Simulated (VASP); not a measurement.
Output of a VASP run:

**OSZICAR**
```
       N       E                     dE             d eps       ncg     rms          rms(c)
DAV:   1     0.411368747102E+03    0.41137E+03   -0.20959E+04  1116   0.146E+03
DAV:   2     0.290238846173E+02   -0.38234E+03   -0.37222E+03  1354   0.351E+02
DAV:   3    -0.175867232409E+02   -0.46611E+02   -0.46445E+02  1305   0.132E+02
DAV:   4    -0.187786657050E+02   -0.11919E+01   -0.11903E+01  1340   0.246E+01
DAV:   5    -0.188042190606E+02   -0.25553E-01   -0.25550E-01  1327   0.347E+00    0.111E+01
DAV:   6    -0.178687864016E+02    0.93543E+00   -0.17806E+00  1875   0.526E+01    0.854E+00
DAV:   7    -0.178848214500E+02   -0.16035E-01   -0.22641E+00  1390   0.902E+00    0.344E+00
DAV:   8    -0.178619078658E+02    0.22914E-01   -0.35009E-01  1541   0.101E+01    0.110E+00
DAV:   9    -0.178593931058E+02    0.25148E-02   -0.55384E-02  1463   0.634E+00    0.238E-01
DAV:  10    -0.178599693243E+02   -0.57622E-03   -0.86164E-03  1362   0.120E+00    0.884E-02
DAV:  11    -0.178602491095E+02   -0.27979E-03   -0.12613E-03  1744   0.350E-01    0.643E-02
DAV:  12    -0.178603514064E+02   -0.10230E-03   -0.45180E-04  1575   0.309E-01    0.408E-02
DAV:  13    -0.178603394630E+02    0.11943E-04   -0.11607E-04  1730   0.195E-01    0.156E-02
DAV:  14    -0.178603431264E+02   -0.36634E-05   -0.21379E-05  1491   0.374E-02    0.179E-02
DAV:  15    -0.178603404588E+02    0.26676E-05   -0.11592E-05  1598   0.608E-02    0.595E-03
DAV:  16    -0.178603404798E+02   -0.21000E-07   -0.18029E-06   936   0.138E-02
   1 F= -.17860340E+02 E0= -.17860340E+02  d E =-.178603E+02
```

### OUTCAR
```
------------------------ aborting loop because EDIFF is reached ----------------------------------------
  FORCE on cell =-STRESS in cart. coord.  units (eV):
  Direction    XX          YY          ZZ          XY          YZ          ZX
  --------------------------------------------------------------------------------------
  Total       -0.1011276     -0.1011276      0.0228885      0.0000000     -0.0000000      0.0000000
  in kB       -1.0568535     -1.0568535      0.2392009      0.0000000     -0.0000000      0.0000000
  external PRESSURE =      -0.6248354 kB  Pullay stress =       0.0000000 kB
  volume of cell :      153.31
      direct lattice vectors                 reciprocal lattice vectors
    -2.788366635  2.788366635  4.929534184     0.000000000  0.179316448  0.101429462
     2.788366635 -2.788366635  4.929534184     0.179316448  0.000000000  0.101429462
     2.788366635  2.788366635 -4.929534184     0.179316448  0.179316448  0.000000000
  FREE ENERGIE OF THE ION-ELECTRON SYSTEM (eV)
  ---------------------------------------------------
  free  energy   TOTEN  =       -17.8603404798 eV

  energy  without entropy=      -17.8603404798  energy(sigma->0) =      -17.86034048

 reached required accuracy - stopping structural energy minimisation
```
(Selected blocks of OUTCAR.)

### POSCAR
```
ZnCl2
1
   -2.7883666354     2.7883666354     4.9295341838
    2.7883666354    -2.7883666354     4.9295341838
    2.7883666354     2.7883666354    -4.9295341838
Zn Cl
2 4
Direct
  0.7500000000   0.2500000000   0.5000000000
  0.0000000000   0.0000000000   0.0000000000
  0.1072077566   0.1250000000   0.4822077566
  0.8750000000   0.3572077566   0.9822077566
  0.6427922434   0.6250000000   0.5177922434
  0.3750000000   0.8927922434   0.0177922434
```

Question: Write an INCAR and KPOINTS that could have produced this output.

Answer: Several could match; the one computed here: the input of the run itself, PBEsol GGA, plane waves, VASP's PBE PAW potentials (set 64).

### INCAR
```
# general
SYSTEM =ZnCl2
PREC   =Accurate
ENCUT  =400   # plane-wave cut-off (eV)
LREAL  =F   # projection in real space or not
LASPH  =T   # aspherical one-centre terms

# electronic loop
EDIFF  =1E-6
NELM   =100
ALGO   =Normal   # blocked Davidson
LMAXMIX=4

# smearing
ISMEAR =0   # Gaussian
SIGMA  =0.05   # width (eV)

# functional
GGA    =PS   # PBEsol

# ions
IBRION =2   # conjugate gradients
NSW    =60   # most ionic steps
ISIF   =3
EDIFFG =-0.02   # ionic stop

# output
LWAVE  =F
LCHARG =F
```

### KPOINTS
```
Automatic mesh
0
Gamma
5 5 5
0 0 0
```

POTCAR, in this order: Zn Cl (PBE.64 set). Program: vasp_std.

The structure comes from a computed database's ZnCl2 entry (I-42d); how it stands against other phases isn't given here. It was relaxed first. The start is the result of an earlier pass.
